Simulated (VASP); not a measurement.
OSZICAR of a VASP run on Ga36CN35:

**OSZICAR**
```
...
RMM:  13    -0.422590073445E+03    0.20307E-02   -0.54922E-03   730   0.142E-01    0.871E-02
RMM:  14    -0.422590149831E+03   -0.76386E-04   -0.41218E-03   729   0.105E-01    0.598E-02
RMM:  15    -0.422590138373E+03    0.11458E-04   -0.77237E-04   747   0.472E-02    0.318E-02
RMM:  16    -0.422590131963E+03    0.64098E-05   -0.31743E-04   728   0.308E-02    0.121E-02
RMM:  17    -0.422590139267E+03   -0.73043E-05   -0.73057E-05   621   0.144E-02
   1 F= -.42259014E+03 E0= -.42259014E+03  d E =-.422590E+03  mag=     1.0000
       N       E                     dE             d eps       ncg     rms          rms(c)
DAV:   1    -0.422831381170E+03   -0.24125E+00   -0.15146E+02   784   0.300E+01    0.298E+00
RMM:   2    -0.423011309453E+03   -0.17993E+00   -0.32355E+00   729   0.382E+00    0.137E+00
RMM:   3    -0.422984047810E+03    0.27262E-01   -0.48452E-01   745   0.140E+00    0.929E-01
RMM:   4    -0.422965428508E+03    0.18619E-01   -0.14277E-01   731   0.685E-01    0.369E-01
RMM:   5    -0.422968063433E+03   -0.26349E-02   -0.51017E-02   842   0.361E-01    0.189E-01
RMM:   6    -0.422968001739E+03    0.61694E-04   -0.48125E-03   732   0.142E-01    0.119E-01
RMM:   7    -0.422968132146E+03   -0.13041E-03   -0.19051E-03   792   0.755E-02    0.472E-02
RMM:   8    -0.422968115808E+03    0.16338E-04   -0.43508E-04   741   0.391E-02    0.215E-02
RMM:   9    -0.422968129639E+03   -0.13830E-04   -0.16072E-04   784   0.219E-02    0.138E-02
RMM:  10    -0.422968127223E+03    0.24158E-05   -0.20643E-05   457   0.934E-03
   2 F= -.42296813E+03 E0= -.42296813E+03  d E =-.377988E+00  mag=     1.0000
       N       E                     dE             d eps       ncg     rms          rms(c)
DAV:   1    -0.423109587258E+03   -0.14146E+00   -0.18972E+01   784   0.106E+01    0.952E-01
RMM:   2    -0.423129790204E+03   -0.20203E-01   -0.37991E-01   729   0.132E+00    0.477E-01
RMM:   3    -0.423125895451E+03    0.38948E-02   -0.57124E-02   745   0.472E-01    0.284E-01
RMM:   4    -0.423123647681E+03    0.22478E-02   -0.17900E-02   729   0.239E-01    0.991E-02
RMM:   5    -0.423123982851E+03   -0.33517E-03   -0.51004E-03   845   0.116E-01    0.630E-02
RMM:   6    -0.423123965743E+03    0.17108E-04   -0.55267E-04   728   0.468E-02    0.348E-02
RMM:   7    -0.423123977043E+03   -0.11300E-04   -0.16922E-04   781   0.228E-02    0.157E-02
RMM:   8    -0.423123975530E+03    0.15130E-05   -0.36146E-05   529   0.114E-02
   3 F= -.42312398E+03 E0= -.42312398E+03  d E =-.533836E+00  mag=     1.0000
       N       E                     dE             d eps       ncg     rms          rms(c)
DAV:   1    -0.423150892482E+03   -0.26915E-01   -0.97906E+00   784   0.788E+00    0.622E-01
RMM:   2    -0.423164815196E+03   -0.13923E-01   -0.18428E-01   728   0.917E-01    0.284E-01
RMM:   3    -0.423165440957E+03   -0.62576E-03   -0.28047E-02   769   0.333E-01    0.186E-01
RMM:   4    -0.423164697134E+03    0.74382E-03   -0.56728E-03   733   0.154E-01    0.582E-02
RMM:   5    -0.423164794584E+03   -0.97451E-04   -0.14724E-03   837   0.704E-02    0.331E-02
RMM:   6    -0.423164797733E+03   -0.31481E-05   -0.23428E-04   738   0.306E-02    0.174E-02
RMM:   7    -0.423164799246E+03   -0.15137E-05   -0.47492E-05   571   0.141E-02
   4 F= -.42316480E+03 E0= -.42316480E+03  d E =-.408237E-01  mag=     1.0000
       N       E                     dE             d eps       ncg     rms          rms(c)
DAV:   1    -0.423164875843E+03   -0.78110E-04   -0.23745E-02   856   0.387E-01    0.303E-02
RMM:   2    -0.423164907600E+03   -0.31758E-04   -0.44132E-04   728   0.450E-02    0.147E-02
RMM:   3    -0.423164907405E+03    0.19479E-06   -0.60480E-05   583   0.159E-02    0.947E-03
RMM:   4    -0.423164905195E+03    0.22105E-05   -0.13351E-05   440   0.747E-03
   5 F= -.42316491E+03 E0= -.42316491E+03  d E =-.409297E-01  mag=     1.0000
       N       E                     dE             d eps       ncg     rms          rms(c)
DAV:   1    -0.423173973305E+03   -0.90659E-02   -0.12364E+00   752   0.275E+00    0.206E-01
RMM:   2    -0.423175311546E+03   -0.13382E-02   -0.20352E-02   728   0.311E-01    0.974E-02
RMM:   3    -0.423175442740E+03   -0.13119E-03   -0.36732E-03   798   0.119E-01    0.688E-02
RMM:   4    -0.423175347966E+03    0.94774E-04   -0.65650E-04   734   0.537E-02    0.225E-02
RMM:   5    -0.423175353583E+03   -0.56164E-05   -0.15275E-04   759   0.247E-02    0.140E-02
RMM:   6    -0.423175353391E+03    0.19203E-06   -0.71686E-05   636   0.146E-02
   6 F= -.42317535E+03 E0= -.42317535E+03  d E =-.104482E-01  mag=     1.0000
       N       E                     dE             d eps       ncg     rms          rms(c)
DAV:   1    -0.423176443596E+03   -0.10900E-02   -0.46656E-01   784   0.169E+00    0.127E-01
RMM:   2    -0.423176952185E+03   -0.50859E-03   -0.76023E-03   728   0.190E-01    0.603E-02
RMM:   3    -0.423177004450E+03   -0.52265E-04   -0.13993E-03   802   0.729E-02    0.419E-02
RMM:   4    -0.423176971126E+03    0.33323E-04   -0.24342E-04   736   0.328E-02    0.136E-02
RMM:   5    -0.423176973206E+03   -0.20796E-05   -0.51474E-05   583   0.148E-02
   7 F= -.42317697E+03 E0= -.42317697E+03  d E =-.120680E-01  mag=     1.0000
       N       E                     dE             d eps       ncg     rms          rms(c)
DAV:   1    -0.423180428617E+03   -0.34575E-02   -0.91699E-01   752   0.243E+00    0.169E-01
RMM:   2    -0.423181362584E+03   -0.93397E-03   -0.14620E-02   728   0.270E-01    0.797E-02
RMM:   3    -0.423181430493E+03   -0.67908E-04   -0.25361E-03   787   0.103E-01    0.567E-02
RMM:   4    -0.423181362673E+03    0.67820E-04   -0.46526E-04   735   0.456E-02    0.186E-02
RMM:   5    -0.423181368690E+03   -0.60169E-05   -0.12854E-04   763   0.216E-02    0.975E-03
RMM:   6    -0.423181368996E+03   -0.30588E-06   -0.25573E-05   480   0.995E-03
   8 F= -.42318137E+03 E0= -.42318137E+03  d E =-.439579E-02  mag=     1.0000
       N       E                     dE             d eps       ncg     rms          rms(c)
DAV:   1    -0.423181371147E+03   -0.24575E-05   -0.20813E-04   760   0.365E-02    0.447E-03
RMM:   2    -0.423181371378E+03   -0.23107E-06   -0.54215E-06   438   0.513E-03    0.243E-03
RMM:   3    -0.423181371448E+03   -0.69424E-07   -0.10092E-06   337   0.235E-03    0.145E-03
RMM:   4    -0.423181371448E+03   -0.72760E-11   -0.15282E-07   183   0.155E-03
   9 F= -.42318137E+03 E0= -.42318137E+03  d E =-.439824E-02  mag=     1.0000
       N       E                     dE             d eps       ncg     rms          rms(c)
DAV:   1    -0.423182496495E+03   -0.11250E-02   -0.47499E-01   752   0.176E+00    0.122E-01
RMM:   2    -0.423183133328E+03   -0.63683E-03   -0.81183E-03   728   0.196E-01    0.528E-02
RMM:   3    -0.423183209329E+03   -0.76001E-04   -0.13990E-03   802   0.745E-02    0.400E-02
RMM:   4    -0.423183173205E+03    0.36124E-04   -0.21455E-04   733   0.325E-02    0.121E-02
RMM:   5    -0.423183174361E+03   -0.11561E-05   -0.46750E-05   561   0.148E-02
  10 F= -.42318317E+03 E0= -.42318317E+03  d E =-.180291E-02  mag=     1.0000
       N       E                     dE             d eps       ncg     rms          rms(c)
DAV:   1    -0.423183191694E+03   -0.18489E-04   -0.21618E-02   864   0.377E-01    0.272E-02
RMM:   2    -0.423183225224E+03   -0.33530E-04   -0.40919E-04   726   0.446E-02    0.127E-02
RMM:   3    -0.423183228965E+03   -0.37412E-05   -0.69345E-05   604   0.170E-02    0.956E-03
RMM:   4    -0.423183227294E+03    0.16709E-05   -0.12427E-05   440   0.780E-03
  11 F= -.42318323E+03 E0= -.42318323E+03  d E =-.185585E-02  mag=     1.0000
       N       E                     dE             d eps       ncg     rms          rms(c)
DAV:   1    -0.423183470528E+03   -0.24156E-03   -0.28597E-01   740   0.137E+00    0.939E-02
RMM:   2    -0.423183840051E+03   -0.36952E-03   -0.47414E-03   728   0.151E-01    0.407E-02
RMM:   3    -0.423183890753E+03   -0.50702E-04   -0.84876E-04   801   0.581E-02    0.308E-02
RMM:   4    -0.423183871358E+03    0.19395E-04   -0.12165E-04   731   0.246E-02    0.986E-03
RMM:   5    -0.423183872092E+03   -0.73437E-06   -0.27947E-05   479   0.116E-02
  12 F= -.42318387E+03 E0= -.42318387E+03  d E =-.644798E-03  mag=     1.0000
       N       E                     dE             d eps       ncg     rms          rms(c)
DAV:   1    -0.423183875430E+03   -0.40721E-05   -0.58371E-03   848   0.195E-01    0.129E-02
RMM:   2    -0.423183881647E+03   -0.62166E-05   -0.86179E-05   659   0.202E-02    0.536E-03
RMM:   3    -0.423183882142E+03   -0.49514E-06   -0.12292E-05   434   0.764E-03    0.365E-03
RMM:   4    -0.423183881926E+03    0.21632E-06   -0.23061E-06   400   0.322E-03
  13 F= -.42318388E+03 E0= -.42318388E+03  d E =-.654632E-03  mag=     1.0000
       N       E                     dE             d eps       ncg     rms          rms(c)
DAV:   1    -0.423184048806E+03   -0.16666E-03   -0.11394E-01   752   0.863E-01    0.649E-02
RMM:   2    -0.423184208272E+03   -0.15947E-03   -0.20731E-03   728   0.101E-01    0.291E-02
RMM:   3    -0.423184225126E+03   -0.16854E-04   -0.34890E-04   801   0.377E-02    0.205E-02
RMM:   4    -0.423184216258E+03    0.88678E-05   -0.53335E-05   679   0.162E-02
  14 F= -.42318422E+03 E0= -.42318422E+03  d E =-.334333E-03  mag=     1.0000
       N       E                     dE             d eps       ncg     rms          rms(c)
DAV:   1    -0.423184224403E+03    0.72306E-06   -0.25010E-03   880   0.128E-01    0.935E-03
RMM:   2    -0.423184227317E+03   -0.29142E-05   -0.42588E-05   514   0.144E-02    0.417E-03
RMM:   3    -0.423184227268E+03    0.49531E-07   -0.48721E-06   396   0.504E-03    0.245E-03
RMM:   4    -0.423184227062E+03    0.20617E-06   -0.81965E-07   294   0.223E-03
  15 F= -.42318423E+03 E0= -.42318423E+03  d E =-.345136E-03  mag=     1.0000
```

### Question
Which electronic solver shows in the log?

### Answer
Blocked Davidson (DAV) opens each ionic step, and RMM-DIIS (RMM) then takes over. The INCAR had ALGO = Fast.

### Question
How was spin treated?

### Answer
Collinear spin (ISPIN = 2): the summary line carries one mag value, 1.00 μB in the cell.

### Question
Can the final energy be trusted as converged?

### Answer
The run converged. It stopped with EDIFF = 1E-5, NELM = 100, NSW = 60 and EDIFFG = -0.03 after 15 ionic steps (PBE GGA, plane waves, VASP's PBE PAW potentials (set 64)).  The cell is charged, with a uniform compensating background. The supercell is sampled at Γ alone, which is coarse: total energies, pressure and levels can be off, energies of defects by several tenths of an eV.

The cell is a supercell with a defect, built from GaN (wurtzite): C_N, charge -2. The unpaired electron is spread over the whole cell in a conduction-band state, not held at the carbon, so this is no bound -2 state of the defect. The total moment is imposed (NUPDOWN), so this need not be the lowest spin state.
